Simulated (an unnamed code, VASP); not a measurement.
# Cross-check of MoSeS (2H-MoSSe, 1 layer) between VASP and the unnamed code

Wanted: the spread between two codes on one cell, functional and k mesh. Of the first pair: The structure shown is the start of the unnamed-code relaxation below; VASP solves that cell, so the two are compared at the walk's first step.

Program: the unnamed code. Level of theory: plane waves, with VASP 6.6.1 beside it; PBE. Results are calculated unless marked as measured.

## Step 1: The structure

The cell holds 3 atoms: 1 Se, 1 Mo and 1 S. Its edges and angles: a = 3.250 Å, b = 3.250 Å, c = 18.393 Å, α = 90.0°, β = 90.0°, γ = 120.0°. Vacuum lies along c.

## Step 2: unnamed code: relaxation, PBE

The unnamed code runs on its default PAW (the set named soft_2) files.

The two programs are compared at the cell with which this relaxation starts, whose forces are those of its first step.

The input, input.yaml:

```yaml
crystal:
  lattice:
    - [3.25, 0.0, 0.0]
    - [-1.625, 2.8145825623, 0.0]
    - [0.0, 0.0, 18.3930713782]
  atoms:
    - { symbol: Se, position: [0.3333333333, 0.6666666667, 0.4077622408] }
    - { symbol: Mo, position: [0.0, 0.0, 0.5060832568] }
    - { symbol: S, position: [0.3333333333, 0.6666666667, 0.5922377592] }
kpoints:
  mp_grid: { grid: [12, 12, 1] }
hamiltonian:
  xc: pbe
scf:
  occupations: { method: fermi_dirac, width: 0.05 }
  convergence: { dr2_threshold: 1.0e-08 }
efield:
  axis: 3
  dipole_correction: true
  ramp_position: 0.97
  ramp_width: 0.04
relax:
  f_tol: 0.01
  cell: { fix: [c, alpha, beta] }
output:
  write_potential: true
  write_density: true
  volumetric_format: npy
```

On the command line:

```
> dft run input.yaml --threads 2 --pin off --max-ram 4096MiB --backend cpu --events-out ev --progress --plain --runs-dir out
```

Numbers of over 12 decimals in the logs are rounded to 6 here.

What it wrote:

```text
Warning: relax.cell: scf.convergence.dr2_threshold = 1e-8 eV is looser than the 3e-10 eV advised for a relaxation that steers and ends on the stress (1e-10 eV for each atom of the cell: 3). What an SCF threshold leaves in a stress goes as its square root, and in the free energy as the threshold itself, and one threshold admits the most on a small cell: [figures from the program's tests cut] Set scf.convergence.dr2_threshold to 3e-10 eV or tighter. The threshold is an SCF's pass mark: one that does not reach it within its budget of iterations ends unconverged, or closes short of it on a stop that the run arms, and scf.convergence.dr2_threshold's page says what that costs each kind of run
Engine: dft, aarch64-unknown-linux-gnu
Pseudopotentials: kind: paw
Pseudopotential: Se, paw, valence charge 16, recommended cutoff 420 eV (normal), Se.paw
Pseudopotential: Mo, paw, valence charge 14, recommended cutoff 420 eV (normal), Mo.paw
Pseudopotential: S, paw, valence charge 6, recommended cutoff 420 eV (normal), S.paw
Functional definition: PBE
  parameter kappa = 0.804
  parameter beta = 0.066725
  exchange = pbe_x(kappa = kappa, mu = beta*pi^2/3)
  correlation = pbe_c(beta = beta)
Crystal: 3 atoms, lattice volume = 168.249 Å³
Basis set: ecut = 420 eV, 3337 PW (Γ), exchange–correlation on 48×48×250 points (8 copies of the dense FFT grid, shifted against one another)
Bands: 22, of which v1, the nominal top of the filled ones, is band 18 counted from 1 (17 counted from 0)
Symmetry: 6 space group operations
Space group: P3m1 (ITA 156), of the structure as read, at distance tolerance 5.5e-5 Å
k-points: 19 of 144 (time reversal used)
Non-local potential: Se, projectors of the file, l = 0: 2, l = 1: 2, l = 2: 3, l = 3: 1
Non-local potential: Mo, projectors of the file, l = 0: 3, l = 1: 2, l = 2: 2, l = 3: 1
Non-local potential: S, projectors of the file, l = 0: 2, l = 1: 2, l = 2: 2
PAW form: soft (Blöchl's): semilocal exchange-correlation on the pseudo side does not see the compensation charge
PAW one-centre angular grid: Se, 590 points (default); XC on 64 Gauss nodes
PAW one-centre angular grid: Mo, 590 points (default); XC on 64 Gauss nodes
PAW one-centre angular grid: S, 110 points (default); XC on 64 Gauss nodes
Initial density: superposition of atomic densities (neutral atoms: chi_scale 0, normalization atom), corrected by the library's trained network
Initial wavefunctions: pseudopotential atomic-orbital guess
Functional: x = pbe(κ = 0.804, μ = 0.219515), c = pbe(β = 0.066725)
SCF iter   1: F=—  HF=-11329.397144 eV  |F-HF|=—  |Δ(HF+E_count)|=         —  Δρ=4.35e-3  dr2=1.79e-1  ethr=1.77e-3  p=-0.063 e·Å  D=-6.78e-2 V/Å  ΔV_dip=1.25 eV  dr2_dipole=5.14e-2  V_vac-E_F(+/−)=5.45/4.21 eV  ⟨swp⟩=8.7  Hψ=2287  notcnv=0
efield: sawtooth ramp at fractional position 0.9700 (set: `efield.ramp_position`, or a place that a band, a saddle search or an elastic batch's reference lends), width 0.0400; the density the first Hamiltonian is built on has a dipole p = -0.063 e·Å; the dipole correction subtracts the counter field D = -6.78e-2 V/Å, which shifts the + side's vacuum level by +1.25 eV against the − side's; the planar-averaged density in the ramp window peaks in size at 4.1e-5 e/Å³
preconditioner: auto → none  [insulator: Δε(μ)=1.397 eV  Ē_g=7.530 eV  σ=0.050 eV  W_gap=1.00  n_scr=12 (ndim 8)  ℏωp=12.1 eV  f_vac=0.629  D(μ)=0.00/eV (n_scr^D=0)  ε∞_Penn≈3.6]
SCF iter   2: F=—  HF=-11329.904910 eV  |F-HF|=—  |Δ(HF+E_count)|=   5.08e-1  Δρ=1.82e-2  dr2=5.45e0  ethr=4.96e-4  p=0.092 e·Å  D=9.85e-2 V/Å  ΔV_dip=-1.81 eV  dr2_dipole=1.63e0  V_vac-E_F(+/−)=4.17/5.98 eV  ⟨swp⟩=4.6  Hψ=1067  notcnv=0  recentre
SCF iter   3: F=—  HF=-11329.384091 eV  |F-HF|=—  |Δ(HF+E_count)|=   5.21e-1  Δρ=2.19e-3  dr2=5.64e-3  ethr=4.96e-4  p=-0.043 e·Å  D=-4.65e-2 V/Å  ΔV_dip=0.86 eV  dr2_dipole=1.03e-3  V_vac-E_F(+/−)=5.29/4.44 eV  ⟨swp⟩=3.9  Hψ=832  notcnv=0
SCF iter   4: F=—  HF=-11329.388499 eV  |F-HF|=—  |Δ(HF+E_count)|=   4.41e-3  Δρ=6.82e-4  dr2=1.43e-3  ethr=1.57e-5  p=-0.040 e·Å  D=-4.32e-2 V/Å  ΔV_dip=0.79 eV  dr2_dipole=4.08e-7  V_vac-E_F(+/−)=5.21/4.41 eV  ⟨swp⟩=2.5  Hψ=877  notcnv=0
SCF iter   5: F=—  HF=-11329.388216 eV  |F-HF|=—  |Δ(HF+E_count)|=   2.83e-4  Δρ=3.75e-4  dr2=3.12e-4  ethr=3.98e-6  p=-0.040 e·Å  D=-4.35e-2 V/Å  ΔV_dip=0.80 eV  dr2_dipole=3.27e-8  V_vac-E_F(+/−)=5.25/4.45 eV  ⟨swp⟩=2.0  Hψ=551  notcnv=0
SCF iter   6: F=—  HF=-11329.388277 eV  |F-HF|=—  |Δ(HF+E_count)|=   6.07e-5  Δρ=4.18e-4  dr2=1.15e-3  ethr=8.66e-7  p=-0.040 e·Å  D=-4.26e-2 V/Å  ΔV_dip=0.78 eV  dr2_dipole=2.98e-5  V_vac-E_F(+/−)=5.22/4.44 eV  ⟨swp⟩=2.1  Hψ=667  notcnv=0  recentre
[...]
SCF iter   6: F=-11329.494328 eV  HF=-11329.494328 eV  |F-HF|=1.21e-9  |Δ(HF+E_count)|=   9.66e-9  Δρ=2.07e-6  dr2=2.85e-9  ethr=2.78e-11  p=-0.038 e·Å  D=-4.14e-2 V/Å  ΔV_dip=0.76 eV  dr2_dipole=5.37e-12  V_vac-E_F(+/−)=5.22/4.46 eV  ⟨swp⟩=8.2  Hψ=3043  notcnv=0
SCF 5 converged in 6 iterations: F = -11329.494328 eV  dr2 = 2.85e-9
relax step   5: F+E_penalty+E_count = -11329.49432818 eV  Δ(F+E_penalty+E_count) = -5.017e-5 eV  max|allowed force component| = 1.802e-3 eV/Å  Δτ_max = 0.0017 Å  P = -0.003 GPa  Ω = 168.386 Å³  energy of the carried Pulay correction = -5.447e-6 eV  fix = [c, alpha, beta]  reactions: c -0.003 GPa  (6 SCF iters, accepted)
Initial wavefunctions: pseudopotential atomic-orbital guess (no wavefunctions were taken with the density)
iter 1 solved again at ethr=6.03e-8 eV; its pass at ethr=3.10e-3 eV (dr2=2.17e-5 eV) is discarded
SCF iter   1: F=—  HF=-11329.493956 eV  |F-HF|=—  |Δ(HF+E_count)|=         —  Δρ=4.93e-5  dr2=9.00e-8  ethr=6.03e-8  p=-0.038 e·Å  D=-4.14e-2 V/Å  ΔV_dip=0.76 eV  dr2_dipole=3.99e-10  V_vac-E_F(+/−)=5.22/4.46 eV  ⟨swp⟩=4.9  Hψ=3933  notcnv=0
efield: sawtooth ramp at fractional position 0.9700 (set: `efield.ramp_position`, or a place that a band, a saddle search or an elastic batch's reference lends), width 0.0400; the density the first Hamiltonian is built on has a dipole p = -0.038 e·Å; the dipole correction subtracts the counter field D = -4.14e-2 V/Å, which shifts the + side's vacuum level by +0.76 eV against the − side's; the planar-averaged density in the ramp window peaks in size at 8.9e-6 e/Å³
preconditioner: auto → none  [insulator: Δε(μ)=1.554 eV  Ē_g=7.811 eV  σ=0.050 eV  W_gap=1.00  n_scr=12 (ndim 8)  ℏωp=12.1 eV  f_vac=0.638  D(μ)=0.00/eV (n_scr^D=0)  ε∞_Penn≈3.4]
SCF iter   2: F=—  HF=-11329.494148 eV  |F-HF|=—  |Δ(HF+E_count)|=   1.92e-4  Δρ=2.47e-5  dr2=3.37e-8  ethr=2.50e-10  p=-0.038 e·Å  D=-4.14e-2 V/Å  ΔV_dip=0.76 eV  dr2_dipole=2.29e-9  V_vac-E_F(+/−)=5.22/4.46 eV  ⟨swp⟩=3.1  Hψ=809  notcnv=0
SCF iter   3: F=—  HF=-11329.494304 eV  |F-HF|=—  |Δ(HF+E_count)|=   1.55e-4  Δρ=9.09e-6  dr2=3.78e-7  ethr=9.37e-11  p=-0.039 e·Å  D=-4.14e-2 V/Å  ΔV_dip=0.76 eV  dr2_dipole=8.12e-8  V_vac-E_F(+/−)=5.23/4.46 eV  ⟨swp⟩=3.3  Hψ=713  notcnv=0  recentre
SCF iter   4: F=—  HF=-11329.494331 eV  |F-HF|=—  |Δ(HF+E_count)|=   2.71e-5  Δρ=2.37e-6  dr2=4.18e-8  ethr=9.37e-11  p=-0.038 e·Å  D=-4.14e-2 V/Å  ΔV_dip=0.76 eV  dr2_dipole=9.33e-9  V_vac-E_F(+/−)=5.22/4.46 eV  ⟨swp⟩=3.0  Hψ=644  notcnv=0
SCF iter   5: F=-11329.494334 eV  HF=-11329.494332 eV  |F-HF|=1.41e-6  |Δ(HF+E_count)|=   1.34e-6  Δρ=9.33e-7  dr2=2.23e-9  ethr=2.78e-11  p=-0.038 e·Å  D=-4.14e-2 V/Å  ΔV_dip=0.76 eV  dr2_dipole=2.04e-10  V_vac-E_F(+/−)=5.22/4.46 eV  ⟨swp⟩=9.1  Hψ=2934  notcnv=0
SCF 6 converged in 5 iterations: F = -11329.494334 eV  dr2 = 2.23e-9
relax step   6: F+E_penalty+E_count = -11329.49433350 eV  Δ(F+E_penalty+E_count) = -5.322e-6 eV  max|allowed force component| = 1.822e-3 eV/Å  Δτ_max = 0.0000 Å  P = -0.003 GPa  Ω = 168.386 Å³  fix = [c, alpha, beta]  reactions: c -0.002 GPa  stress off target by 2.62e-3 GPa on what of the cell is left free  SCF on the basis re-selected at this cell (its energy is not comparable with the rows above)  (5 SCF iters)
basis re-selected at this cell: Δ(F+E_penalty+E_count) = -5.322e-6 eV, ΔP = +0.000 GPa vs the last step (what re-selecting the basis moved, of the pressure what is left beyond the Pulay correction that the steps carried, after the strain that the cell walked since its last selection, with what the two solves' SCF thresholds leave and, on support functions, any second-order correction that the steps lacked; it is no m [...]
WARN: The output density's exchange-correlation potential varies sharply where the density is thin. Do not read a vacuum level from v_tot or v_xc, or from such a field of the output density. On a cell that repeats whose density bears no net charge and no dipole along the vacuum's axis use v_es (v_loc + v_h of the components); under efield.dipole_correction with no amplitude use v_es + v_field, which holds any externa [...]
SCF converged after 5 iterations
Free energy (F): -11329.494334 eV
Harris-Foulkes:  -11329.494332 eV  (|F-HF|=1.41e-6)
Internal energy: -11329.494333 eV  (E = F + TS)
E sigma→0 (E₀):  -11329.494333 eV
Entropy (-TS):   -0.000000 eV (-0.000 meV/atom)
Fermi energy:    0.864479 eV
Dipole field:    D = -0.041350 V/Å  (p = -0.038478 e·Å, saw-weighted, corrected)
Work function:   Φ+ = 5.2243 eV   Φ− = 4.4638 eV
Levels:          The Fermi level and band energies are counted from a zero that moves with the ramp; work functions are not
--- Per-component energies (eV) ---
  E_band       = -891.441543
  E_kinetic    = 666.463092
  E_local      = -25900.064212  (includes V_loc(G=0)·N_el)
  E_nonlocal   = -424.520988
  E_hartree    = 12555.934446
  E_xc         = -385.123235
  E_vxc        = -415.061703  (∫ρ·V_xc dr)
  E_paw        = -5712.750970  (= ΣΔE_a)
  E_vpaw       = 70.199151  (= ΣTr[D̂ρ^β])
  E_aug_tail   = -0.000558  (compensation charges beyond the density's cutoff)
  E_efield     = 0.000796  (sawtooth field / dipole correction)
  E_vefield    = -0.330042  (∫n·V_field dr)
  E_ewald      = 7870.567295
  E_smearing   = -0.000000  (= −TS)
  E_closure    = 0.000000  (closes the sum)
  Σ components = -11329.494334   (vs F -11329.494334, Δ=0.00e0)
--- Forces (eV/Å), atoms counted from 1 ---
  atom   1  Se     0.00000000     0.00000000    -0.00009955
  atom   2  Mo     0.00000000     0.00000000     0.00182273
  atom   3  S      0.00000000     0.00000000    -0.00171967
  max |Σ_I F_I| component: 3.50e-6 eV/Å
--- Stress (GPa, compression-positive) ---
       -0.002620       0.000000       0.000000
        0.000000      -0.002620      -0.000000
        0.000000      -0.000000      -0.002337
  P = ⅓ Tr σ = -0.0025 GPa (-0.025 kbar)
--- Band table (eV; the first three rows and the last of 19) ---
  k-point 0: bands = [... 14 lower, -1.8236, -1.1340, -1.1340, 0.0641, 2.8641, 2.8641, 3.1869, 3.1869]
  k-point 1: bands = [... 14 lower, -2.0489, -1.2669, -1.0373, 0.0271, 2.6818, 2.8141, 2.9532, 3.1237]
  k-point 2: bands = [... 14 lower, -2.1775, -1.4944, -1.0645, -0.1774, 2.1842, 2.6216, 2.7069, 3.4191]
  k-point 18: bands = [... 14 lower, -3.3844, -2.8082, -2.0255, 0.0523, 1.6186, 2.9012, 3.3611, 4.6495]
--- Relaxed structure (5 steps of the walk, 4 accepted, 1 SCFs on fresh bases) ---
  F+E_penalty+E_count = -11329.49433350 eV   max|allowed force component| = 1.822e-3 eV/Å   (the final SCF, on the basis selected at the relaxed cell)
  cell:  # Å, volume = 168.3857 Å³
    - [3.251323, 0, 0]
    - [-1.625662, 2.815728, 0]
    - [0, 0, 18.3930713782]
  atoms:
    - { symbol: Se, position: [0.333333, 0.666667, 0.412576] }
    - { symbol: Mo, position: [-7.296225899066948e-19, -3.700743415524894e-17, 0.505212] }
    - { symbol: S, position: [0.333333, 0.666667, 0.588295] }
```

Wall time 21 s (2 threads of Arm Neoverse V1, shared host); peak memory 0.43 GiB.

## Step 3: VASP: single point, PBE, start cell, pair 1

The same cell, functional, mesh and smearing now go to VASP, with its own data sets.

Lines of VASP's logs that name or quote its potential files are left out.

The input, INCAR:

```
SYSTEM = MoSeS
PREC = Accurate
ENCUT = 400
EDIFF = 1E-06
NELM = 120
ISMEAR = -1
SIGMA = 0.05
LREAL = .FALSE.
ALGO = Normal
GGA = PE
NBANDS = 19
LASPH = .TRUE.
LORBIT = 11
LWAVE = .FALSE.
LCHARG = .FALSE.
ISIF = 2
LDIPOL = .TRUE.
IDIPOL = 3
DIPOL = 0.5 0.5 0.502
LVHAR = .TRUE.
GGA_COMPAT = .FALSE.
EFERMI = MIDGAP
NELMDL = -8
```

The input, POSCAR:

```
MoSeS
1.0
    3.2500000000      0.0000000000      0.0000000000
   -1.6250000000      2.8145830000      0.0000000000
    0.0000000000      0.0000000000     18.3930710000
Se Mo S
1 1 1
Direct
    0.3333332149      0.6666664298      0.4077622492
    0.0000000000      0.0000000000      0.5060832419
    0.3333332149      0.6666664298      0.5922377508
```

The input, KPOINTS:

```
Automatic mesh
0
Gamma
12 12 1
0 0 0
```

The projector-augmented-wave data sets are Se, Mo_sv and S (PBE family, release 64).

On the command line:

```
> mpirun -np 1 vasp_std
```

What it wrote:

```text
[banner, memory and clock lines left out]
running    1 mpi-ranks, on    1 nodes
 distrk:  each k-point on    1 cores,    1 groups
 distr:  one band on    1 cores,    1 groups

 POSCAR found type information on POSCAR SeMoS
 POSCAR found :  3 types and       3 ions
 LDA part: xc-table for (Slater+PW92), standard interpolation
 POSCAR, INCAR and KPOINTS ok, starting setup
 FFT: planning ... GRIDC
 FFT: planning ... GRID_SOFT
 FFT: planning ... GRID
 WAVECAR not read
 entering main loop
       N       E                     dE             d eps       ncg     rms          rms(c)
DAV:   1     0.123953790498E+03    0.12395E+03   -0.12444E+04  1010   0.894E+02
DAV:   2    -0.139439920015E+02   -0.13790E+03   -0.13498E+03   988   0.218E+02
DAV:   3    -0.220505430542E+02   -0.81066E+01   -0.80390E+01   928   0.468E+01
DAV:   4    -0.221700135757E+02   -0.11947E+00   -0.11925E+00   942   0.614E+00
DAV:   5    -0.221721542658E+02   -0.21407E-02   -0.21405E-02   925   0.791E-01
DAV:   6    -0.221722330727E+02   -0.78807E-04   -0.78806E-04   980   0.138E-01
DAV:   7    -0.221722366324E+02   -0.35597E-05   -0.35596E-05   936   0.255E-02
DAV:   8    -0.221722368291E+02   -0.19671E-06   -0.19677E-06   897   0.559E-03    0.180E+01
DAV:   9    -0.213479234055E+02    0.82431E+00   -0.12284E+01   775   0.203E+01    0.724E+00
DAV:  10    -0.210778068107E+02    0.27012E+00   -0.80599E+00   807   0.149E+01    0.511E+00
DAV:  11    -0.207985342581E+02    0.27927E+00   -0.18114E+00   783   0.715E+00    0.133E+00
DAV:  12    -0.207914516776E+02    0.70826E-02   -0.11449E-01   900   0.213E+00    0.592E-01
DAV:  13    -0.207876569928E+02    0.37947E-02   -0.21914E-02   891   0.984E-01    0.343E-01
DAV:  14    -0.207868398269E+02    0.81717E-03   -0.66088E-03   846   0.516E-01    0.856E-02
[...]
DAV:  20    -0.207867156754E+02   -0.28141E-04   -0.58413E-06   941   0.118E-02    0.781E-03
DAV:  21    -0.207867280275E+02   -0.12352E-04   -0.42278E-06   811   0.753E-03    0.456E-03
DAV:  22    -0.207867627892E+02   -0.34762E-04   -0.24764E-06   746   0.482E-03    0.172E-03
DAV:  23    -0.207867825193E+02   -0.19730E-04   -0.75500E-07   739   0.328E-03    0.152E-03
DAV:  24    -0.207867992461E+02   -0.16727E-04   -0.10893E-06   725   0.314E-03    0.134E-03
DAV:  25    -0.207868016113E+02   -0.23652E-05   -0.91295E-08   627   0.102E-03    0.516E-04
DAV:  26    -0.207868030140E+02   -0.14027E-05   -0.63898E-08   605   0.772E-04    0.268E-04
DAV:  27    -0.207868032135E+02   -0.19948E-06   -0.72172E-09   523   0.306E-04
   1 F= -.20786803E+02 E0= -.20786803E+02  d E =-.670812E-07
```

(Part 1 of 2 ends here.)

[Lines on the potential files, build, host, timing and source positions are cut from VASP's logs without a mark.]

[Logs are printed without paths, hosts, clocks, repeated set-up lines and the standing remarks that a program may print on its own settings, such as how far it seeks lower states.]

[Hosts, paths, dates, database ids (printed as entryN), source tags and the programs' standing remarks are cut or masked in the printed files.]

[VASP runs that did not converge can be left out without a line of their own.]
